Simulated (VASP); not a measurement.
# Na2IF (R-3m) in VASP: single point with LDA

Aim: the single point of Na2IF with LDA.

All numbers are computed with VASP 6.6.1; they aren't measurements. Logs are shortened: lines on timing, memory, paths and dates and some standing lists are left out, and cuts for length are marked.

## (1) The crystal as given

It takes space group R-3m (No. 166, trigonal). The conventional cell has a = 3.878 Å, b = 3.878 Å, c = 18.774 Å, α = 90.00°, β = 90.00°, γ = 120.00°. Around Na (site symmetry 3m) lie 3 F at 2.50 Å. I (site symmetry -3m) is surrounded by 6 Na at 3.01 Å. F (site symmetry -3m) is surrounded by 6 Na at 2.50 Å.

The cell was built by a generator and needn't be a form met in nature.

## (2) Single point, LDA

Input file INCAR:

```
  ALGO = Normal
  EDIFF = 1E-6
  ENCUT = 520
  ISIF = 2
  ISMEAR = 0
  LASPH = T
  LCHARG = F
  LREAL = F
  LWAVE = F
  NBANDS = 22
  NELM = 80
  PREC = Accurate
  SIGMA = 0.01
```

Input file KPOINTS:

```
k-points
0
Gamma
  8 8 8
```

Input file POSCAR:

```
Na2IF
1.0
    1.9389199745      1.1194359692      6.2578343403
   -1.9389199745      1.1194359692      6.2578343403
    0.0000000000     -2.2388719384      6.2578343403
Na I F
2 1 1
Direct
    0.2738273977      0.2738273977      0.2738273977
    0.7261726023      0.7261726023      0.7261726023
    0.5000000000      0.5000000000      0.5000000000
    0.0000000000      0.0000000000      0.0000000000
```

Potentials or basis: VASP PAW LDA potentials, release 64 (Na_pv, I, F).

Started as:

```sh
$ cat potpaw_LDA.64/Na_pv/POTCAR potpaw_LDA.64/I/POTCAR potpaw_LDA.64/F/POTCAR > POTCAR
$ mpirun -np 1 vasp_std > vasp.out
```

OUTCAR:

```text
EDIFF = 1E-6
   ENCUT = 520
   ISIF = 2
   ISMEAR = 0
   LASPH = T
   LREAL = F
   NELM = 80
   PREC = Accurate

 ion  position               nearest neighbor table
   1  0.274  0.274  0.274-   3 3.01   3 3.01   3 3.01
   2  0.726  0.726  0.726-   3 3.01   3 3.01   3 3.01
   3  0.500  0.500  0.500-   1 3.01   2 3.01   1 3.01   1 3.01   2 3.01   2 3.01
   4  0.000  0.000  0.000-

  LATTYP: Found a trigonal (rhomboedric) cell.
 ALAT       =     6.6462800262
 COS(alpha) =     0.8297870909

  Lattice vectors:

 A1 = (   1.9389199745,   1.1194359692,   6.2578343403)
 A2 = (  -1.9389199745,   1.1194359692,   6.2578343403)
 A3 = (   0.0000000000,  -2.2388719384,   6.2578343403)

Analysis of symmetry for initial positions (statically):
=====================================================================
 Subroutine PRICEL returns:
 Original cell was already a primitive cell.

 Routine SETGRP: Setting up the symmetry group for a
 trigonal (rhombohedral) supercell.

 Subroutine GETGRP returns: Found 12 space group operations
 (whereof 12 operations were pure point group operations)
 out of a pool of 12 trial point group operations.

The static configuration has the point symmetry D_3d.

Analysis of symmetry for dynamics (positions and initial velocities):
=====================================================================
 Subroutine PRICEL returns:
 Original cell was already a primitive cell.

 Routine SETGRP: Setting up the symmetry group for a
 trigonal (rhombohedral) supercell.

 Subroutine GETGRP returns: Found 12 space group operations
 (whereof 12 operations were pure point group operations)
 out of a pool of 12 trial point group operations.

The dynamic configuration has the point symmetry D_3d.

 Subroutine INISYM returns: Found 12 space group operations
 (whereof 12 operations are pure point group operations),
 and found     1 'primitive' translations

----------------------------------------------------------------------------------------

                                     Primitive cell

  volume of cell :      81.4957

  direct lattice vectors                    reciprocal lattice vectors
     1.938919975  1.119435969  6.257834340     0.257875522  0.148884502  0.053266564
    -1.938919975  1.119435969  6.257834340    -0.257875522  0.148884502  0.053266564
     0.000000000 -2.238871938  6.257834340     0.000000000 -0.297769004  0.053266564

  length of vectors
     6.646280026  6.646280026  6.646280026     0.302495796  0.302495796  0.302495796

  position of ions in fractional coordinates (direct lattice)
     0.273827398  0.273827398  0.273827398
     0.726172602  0.726172602  0.726172602
     0.500000000  0.500000000  0.500000000
     0.000000000  0.000000000  0.000000000

  ion indices of the primitive-cell ions
   primitive index   ion index
                 1           1
                 2           2
                 3           3
                 4           4

----------------------------------------------------------------------------------------

 KPOINTS: k-points

Automatic generation of k-mesh.
 Grid dimensions read from file:
 generate k-points for:    8    8    8

 Generating k-lattice:

  Cartesian coordinates                     Fractional coordinates (reciprocal lattice)
     0.032234440  0.018610563  0.006658320     0.125000000  0.000000000  0.000000000
    -0.032234440  0.018610563  0.006658320     0.000000000  0.125000000  0.000000000
     0.000000000 -0.037221125  0.006658320     0.000000000  0.000000000  0.125000000

  Length of vectors
     0.037811974  0.037811974  0.037811974

  Shift w.r.t. Gamma in fractional coordinates (k-lattice)
     0.000000000  0.000000000  0.000000000

 Subroutine IBZKPT returns following result:
 ===========================================

 Found     65 irreducible k-points:

 Following reciprocal coordinates:
            Coordinates               Weight
  0.000000  0.000000  0.000000      1.000000
  0.125000 -0.000000  0.000000      6.000000
  0.250000 -0.000000  0.000000      6.000000
  0.375000 -0.000000  0.000000      6.000000
  0.500000 -0.000000  0.000000      3.000000
  0.125000  0.125000  0.000000      6.000000
[... 16 lines left out ...]
  0.250000  0.125000  0.125000      6.000000
  0.375000  0.125000  0.125000      6.000000
 [... further k-points ...]
   k-points           NKPTS =     65   k-points in BZ     NKDIM =     65   number of bands    NBANDS=     22
   number of dos      NEDOS =    301   number of ions     NIONS =      4
   total plane-waves  NPLWV = 125000
   dimension x,y,z NGX =    50 NGY =   50 NGZ =   50
   dimension x,y,z NGXF=   100 NGYF=  100 NGZF=  100
   ions per type =               2   1   1
   NGX,Y,Z   is equivalent  to a cutoff of  12.51, 12.51, 12.51 a.u.
   NGXF,Y,Z  is equivalent  to a cutoff of  25.01, 25.01, 25.01 a.u.
 SYSTEM =  unknown system
   PREC   = accura    normal or accurate (medium, high low for compatibility)
   ISTART =      0    job   : 0-new  1-cont  2-samecut
   ICHARG =      2    charge: 1-file 2-atom 10-const
   ISPIN  =      1    spin polarized calculation?
   LNONCOLLINEAR =      F non collinear calculations
   LSORBIT =      F    spin-orbit coupling
   LASPH  =      T    aspherical Exc in radial PAW
   ENCUT  =  520.0 eV  38.22 Ry    6.18 a.u.  12.36 12.36 12.36*2*pi/ulx,y,z
   NELM   =     80;   NELMIN=  2; NELMDL= -5     # of ELM steps
   EDIFF  = 0.1E-05   stopping-criterion for ELM
   LREAL  =      F    real-space projection
   EDIFFG = 0.1E-04   stopping-criterion for IOM
   NSW    =      0    number of steps for IOM
   IBRION =     -1    ionic relax: 0-MD 1-quasi-New 2-CG
   NFREE  =      0    steps in history (QN), initial steepest desc. (CG)
   ISIF   =      2    stress and relaxation
   ISYM   =      2    0-nonsym 1-usesym 2-fastsym
   POTIM  = 0.5000    time-step for ionic-motion
   TEBEG  =    0.0;   TEEND  =   0.0 temperature during run
   PSTRESS=    0.0 pullay stress
   NELECT =      28.0000    total number of electrons
   NUPDOWN=      -1.0000    fix difference up-down
   EMIN   =  10.00;   EMAX   =-10.00  energy-range for DOS
   EFERMI =   0.00;   METHOD = LEGACY
   ISMEAR =     0;   SIGMA  =   0.01  broadening in eV -4-tet -1-fermi 0-gaus
   EFERMI_NEDOS =   21; number of points for ismear=-14 and -15
   IALGO  =     38    algorithm
   IMIX   =      4    mixing-type and parameters
     AMIX     =   0.40;   BMIX     =  1.00
     AMIX_MAG =   1.60;   BMIX_MAG =  1.00
  volume/ion in A,a.u.               =      20.37       137.49
  Fermi-wavevector in a.u.,A,eV,Ry     =   1.146611  2.166780 17.887801  1.314716
  Thomas-Fermi vector in A             =   2.283294
   LORBIT       =      0    0 simple, 1 ext, 2 COOP (PROOUT), +10 PAW based schemes
   GGA     = CA    functional components
   LHFCALC =     F    Hartree Fock is set to
   AEXX    =    0.0000 exact exchange contribution
   IVDW    =     0    specifies the selected vdW correction
   LEPSILON=     F    determine dielectric tensor
   LRPA    =     F    only Hartree local field effects (RPA)
 non-spin polarized calculation
 Gauss-broadening in eV      SIGMA  =   0.01
  energy-cutoff  :      520.00
  volume of cell :       81.50
 maximum number of plane-waves:      2209
 NGX is ok and might be reduce to    50
   NGX = 25   NGY = 25   NGZ = 25

 number of electron      27.9999997 magnetization

 Free energy of the ion-electron system (eV)
  ---------------------------------------------------
  ext. energy  EPLUGINS =         0.00000000
  ---------------------------------------------------
  free energy    TOTEN  =       -14.53870166 eV

  energy without entropy =      -14.53870166  energy(sigma->0) =      -14.53870166

 E-fermi :   2.6781     XC(G=0):  -9.1828

 val. band max:        2.5860681515   @ k =   0.0000   0.0000   0.0000
 cond. band min:       4.0825984276   @ k =   0.0000   0.0000   0.0000
 fundamental gap:      1.4965302761
 Fermi energy:         2.6780744077

 k-point     1 :       0.0000    0.0000    0.0000
  band No.  band energies     occupation
      1     -20.9414      2.00000
      2     -20.8234      2.00000
      3     -20.8234      2.00000
      4     -20.8219      2.00000
      5     -20.8010      2.00000
      6     -20.8010      2.00000
[... 14 lines left out ...]
     21      12.0809      0.00000
     22      12.6045      0.00000

 k-point     2 :       0.1250   -0.0000    0.0000
  band No.  band energies     occupation
      1     -20.9404      2.00000
      2     -20.8365      2.00000
      3     -20.8256      2.00000
      4     -20.8157      2.00000
      5     -20.8074      2.00000
      6     -20.8005      2.00000
[... 14 lines left out ...]
     21      11.9226      0.00000
     22      12.7751      0.00000

 k-point     3 :       0.2500   -0.0000    0.0000
  band No.  band energies     occupation
      1     -20.9404      2.00000
      2     -20.8561      2.00000
      3     -20.8304      2.00000
      4     -20.8232      2.00000
      5     -20.8086      2.00000
      6     -20.7998      2.00000
[... 14 lines left out ...]
     21      12.8428      0.00000
     22      12.9043      0.00000

 k-point     4 :       0.3750   -0.0000    0.0000
  band No.  band energies     occupation
      1     -20.9456      2.00000
      2     -20.8725      2.00000
      3     -20.8348      2.00000
      4     -20.8264      2.00000
      5     -20.8106      2.00000
      6     -20.7996      2.00000
[... 14 lines left out ...]
     21      12.5235      0.00000
     22      14.1135      0.00000

 k-point     5 :       0.5000   -0.0000    0.0000
  band No.  band energies     occupation
      1     -20.9497      2.00000
      2     -20.8776      2.00000
      3     -20.8365      2.00000
      4     -20.8256      2.00000
      5     -20.8129      2.00000
      6     -20.7995      2.00000
[... 417 lines left out ...]
 k-point    22 :       0.1250    0.1250    0.1250
  band No.  band energies     occupation
      1     -20.9407      2.00000
      2     -20.8234      2.00000
      3     -20.8234      2.00000
      4     -20.8228      2.00000
      5     -20.8010      2.00000
      6     -20.8010      2.00000
[... 14 lines left out ...]
     21      12.1569      0.00000
     22      12.6665      0.00000

 k-point    23 :       0.2500    0.1250    0.1250
  band No.  band energies     occupation
      1     -20.9396      2.00000
      2     -20.8370      2.00000
      3     -20.8255      2.00000
      4     -20.8166      2.00000
      5     -20.8069      2.00000
      6     -20.8005      2.00000
[... 14 lines left out ...]
     21      11.9987      0.00000
     22      13.1866      0.00000

 k-point    24 :       0.3750    0.1250    0.1250
  band No.  band energies     occupation
      1     -20.9402      2.00000
      2     -20.8560      2.00000
      3     -20.8304      2.00000
      4     -20.8239      2.00000
      5     -20.8083      2.00000
      6     -20.7998      2.00000
[... 14 lines left out ...]
     21      12.6405      0.00000
     22      12.9242      0.00000

 [... further k-points ...]
[... 5 lines left out ...]
  --------------------------------------------------------------------------------------
  -------------------------------------------------------------------------------------
  Total       -0.0114485     -0.0114485     -0.0056119      0.0000000      0.0000000      0.0000000
  in kB       -0.2250746     -0.2250746     -0.1103272      0.0000000      0.0000000      0.0000000
  external PRESSURE =      -0.1868255 kB  Pullay stress =       0.0000000 kB

 VOLUME and BASIS-vectors are now :
 -----------------------------------------------------------------------------
  energy-cutoff  :      520.00
  volume of cell :       81.50
      direct lattice vectors                 reciprocal lattice vectors
     1.938919975  1.119435969  6.257834340     0.257875522  0.148884502  0.053266564
    -1.938919975  1.119435969  6.257834340    -0.257875522  0.148884502  0.053266564
     0.000000000 -2.238871938  6.257834340     0.000000000 -0.297769004  0.053266564

 POSITION                                       TOTAL-FORCE (eV/Angst)
 -----------------------------------------------------------------------------------
      0.00000      0.00000      5.14070        -0.000000     -0.000000      0.004406
      0.00000      0.00000     13.63280        -0.000000      0.000000     -0.004406
      0.00000      0.00000      9.38675         0.000000      0.000000     -0.000000
      0.00000      0.00000      0.00000        -0.000000      0.000000     -0.000000
 -----------------------------------------------------------------------------------
    total drift:                                0.000000     -0.000000      0.000000

  FREE ENERGIE OF THE ION-ELECTRON SYSTEM (eV)
  ---------------------------------------------------
  free  energy   TOTEN  =       -14.5387016605 eV

  energy  without entropy=      -14.5387016605  energy(sigma->0) =      -14.53870166
```

Run time: 3.6 min. Hardware: 1 thread of Intel Xeon Platinum 8375C at 2.90GHz (Ice Lake), shared host; peak memory 0.34 GiB.

Results:

```yaml
Free_energy: -14.5387 eV
Pressure: 0.0 GPa
Largest_force: 0.004 eV/Å
Band_gap_on_the_k_mesh: 1.50 eV, direct
```

Forces on the atoms (eV/Å):
```
Na   0.000  0.000  0.004
Na   0.000  0.000 -0.004
I    0.000  0.000  0.000
F    0.000  0.000  0.000
```

Levels at points of the mesh, in eV from the valence-band top:
```tsv
k point	band 10	band 11	band 12	band 13	band 14	band 15	band 16	band 17	band 18	band 19
(0.00, 0.00, 0.00)	-4.16	-4.16	-2.41	0.00	0.00	1.50	5.62	8.39	8.39	8.91
(0.50, 0.00, 0.00)	-4.25	-4.08	-3.71	-2.21	-0.93	4.35	5.27	5.59	5.91	8.58
(0.50, 0.50, 0.00)	-4.36	-4.26	-3.32	-1.97	-0.91	3.80	5.09	5.51	6.21	8.69
(0.50, 0.50, 0.50)	-4.16	-4.16	-3.36	-0.01	-0.01	3.39	5.09	5.92	8.45	8.45
```

Caveat: spin-orbit coupling is left out, which moves the levels of the heavy elements. A hybrid or GW would open this gap; LDA tends to underestimate it.
